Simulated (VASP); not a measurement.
Input for VASP

KPOINTS:
```
Automatic mesh
0
Gamma
7 7 7
0 0 0
```

POSCAR:
```
Be2C
1
    0.0000000000     2.1700000000     2.1700000000
    2.1700000000     0.0000000000     2.1700000000
    2.1700000000     2.1700000000     0.0000000000
Be C
2 1
Direct
  0.2500000000   0.2500000000   0.2500000000
  0.7500000000   0.7500000000   0.7500000000
  0.0000000000   0.0000000000   0.0000000000
```

**INCAR**
```
SYSTEM = Be2C
PREC = Accurate
ENCUT = 520
EDIFF = 1E-6
NELM = 100
ALGO = Normal
LREAL = .FALSE.
LASPH = .TRUE.
ISMEAR = 0
SIGMA = 0.05
LWAVE = .FALSE.
LCHARG = .FALSE.
ISIF = 2
METAGGA = R2SCAN
LEPSILON = .TRUE.
```

POTCAR, in this order: Be C (PBE.64 set). Program: vasp_std.

Output of the run:

File standard output:
```
 POSCAR found type information on POSCAR BeC
 POSCAR found :  2 types and       3 ions
 Reading from existing POTCAR
 Reading from existing POTCAR

 -----------------------------------------------------------------------------
|                                                                             |
|               ----> ADVICE to this user running VASP <----                  |
|                                                                             |
|     You enforced a specific xc type in the INCAR file but a different       |
|     type was found in the POTCAR file.                                      |
|     I HOPE YOU KNOW WHAT YOU ARE DOING!                                     |
|                                                                             |
 -----------------------------------------------------------------------------

 LDA part: xc-table for (None), standard interpolation
 POSCAR, INCAR and KPOINTS ok, starting setup
 WAVECAR not read
 entering main loop
       N       E                     dE             d eps       ncg     rms          rms(c)
DAV:   1     0.799561462359E+00    0.79956E+00   -0.43963E+03   328   0.953E+02
DAV:   2    -0.212560026050E+02   -0.22056E+02   -0.18817E+02   488   0.125E+02
DAV:   3    -0.216361400893E+02   -0.38014E+00   -0.36405E+00   384   0.158E+01
DAV:   4    -0.216376422569E+02   -0.15022E-02   -0.15022E-02   520   0.118E+00
DAV:   5    -0.216376458790E+02   -0.36221E-05   -0.36221E-05   336   0.188E-02    0.515E+00
DAV:   6    -0.193917362144E+02    0.22459E+01   -0.33556E+00   392   0.113E+01    0.254E+00
DAV:   7    -0.194398211726E+02   -0.48085E-01   -0.24239E-01   512   0.387E+00    0.141E+00
DAV:   8    -0.194687541410E+02   -0.28933E-01   -0.36298E-02   320   0.211E+00    0.139E-01
DAV:   9    -0.194687659362E+02   -0.11795E-04   -0.13671E-03   352   0.278E-01    0.690E-02
DAV:  10    -0.194688402614E+02   -0.74325E-04   -0.10771E-04   368   0.134E-01    0.154E-02
DAV:  11    -0.194688430608E+02   -0.27993E-05   -0.54506E-06   480   0.167E-02    0.343E-03
DAV:  12    -0.194688419090E+02    0.11518E-05   -0.49143E-07   200   0.797E-03    0.965E-04
DAV:  13    -0.194688412031E+02    0.70591E-06   -0.46979E-08   160   0.244E-03
   1 F= -.19468841E+02 E0= -.19468841E+02  d E =-.321458E-16

 -----------------------------------------------------------------------------
|                                                                             |
|     EEEEEEE  RRRRRR   RRRRRR   OOOOOOO  RRRRRR      ###     ###     ###     |
|     E        R     R  R     R  O     O  R     R     ###     ###     ###     |
|     E        R     R  R     R  O     O  R     R     ###     ###     ###     |
|     EEEEE    RRRRRR   RRRRRR   O     O  RRRRRR       #       #       #      |
|     E        R   R    R   R    O     O  R   R                               |
|     E        R    R   R    R   O     O  R    R      ###     ###     ###     |
|     EEEEEEE  R     R  R     R  OOOOOOO  R     R     ###     ###     ###     |
|                                                                             |
|     You have switched on METAGGA and linear-response routines. This         |
|     combination is currently not supported. If you have selected            |
|     LEPSILON=.TRUE., you can try using LCALCEPS=.TRUE. instead. In all      |
|     other cases, VASP will stop. SOOO sorry...                              |
|                                                                             |
|       ---->  I REFUSE TO CONTINUE WITH THIS SICK JOB ... BYE!!! <----       |
|                                                                             |
 -----------------------------------------------------------------------------
```

### Question
Read the log: what went wrong, and how is it fixed?

### Answer
The cause: LEPSILON was set with a meta-GGA. VASP stops with an error: You have switched on METAGGA and linear-response routines. This combination is currently not supported. If you have selected LEPSILON=.TRUE., you can try using LCALCEPS=.TRUE. instead. In all other cases, VASP will stop. SOOO sorry... ----> I REFUSE TO CONTINUE WITH THIS SICK JOB ... BYE!!! <---- To mend it, use a GGA with LEPSILON, or finite fields (LCALCEPS) with the meta-GGA. The plain static run on this cell (PBE GGA, plane waves, VASP's PBE PAW potentials (set 64)) converges, and its OSZICAR ends with
```
   1 F= -.17453662E+02 E0= -.17453662E+02  d E =-.303463E-18
```

The compound is Be2C in the antifluorite structure. The cell was not relaxed at this level.
